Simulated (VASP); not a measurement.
Li2S (antifluorite):

```yaml
crystal:
  lattice:
    - [0.00000, 2.86000, 2.86000]
    - [2.86000, 0.00000, 2.86000]
    - [2.86000, 2.86000, 0.00000]
  atoms:
    - { symbol: Li, position: [0.25000, 0.25000, 0.25000] }
    - { symbol: Li, position: [0.75000, 0.75000, 0.75000] }
    - { symbol: S, position: [0.00000, 0.00000, 0.00000] }
```

The lowest empty band near X, direction across the valley's axis, from PBE with spin-orbit coupling in VASP (PAW); its two spin partners are averaged. The gap over the points computed is 3.37 eV, and the next band on that side lies 3.67 eV away at the edge.

Settings: 520 eV cut-off, 8×8×8 Γ-centred mesh, Gaussian smearing of 0.050 eV, potentials Li_sv S.

```csv
distance from the edge in k (1/Å),distance in energy (meV)
0.018,3.6
0.025,7.0
0.035,13.7
0.050,27.8
0.070,54.3
```

### Question
Fit E(1 + αE) = ħ²k²/2m* (ħ²/2m0 = 3.810 eV Å²) and predict the row at 0.095 1/Å.

### Answer
The rows don't resolve α, so a parabola serves: the electron mass is m* = 0.343 m0, and so 100.1 meV. The run gave 99.4 meV, -0.7 meV from the fit.

Left out are points under 3 meV from the edge, since the levels carry 0.1 meV, and points farther than half the way to the next band.

The compound is Li2S in the antifluorite structure. The cell was not relaxed at this level.
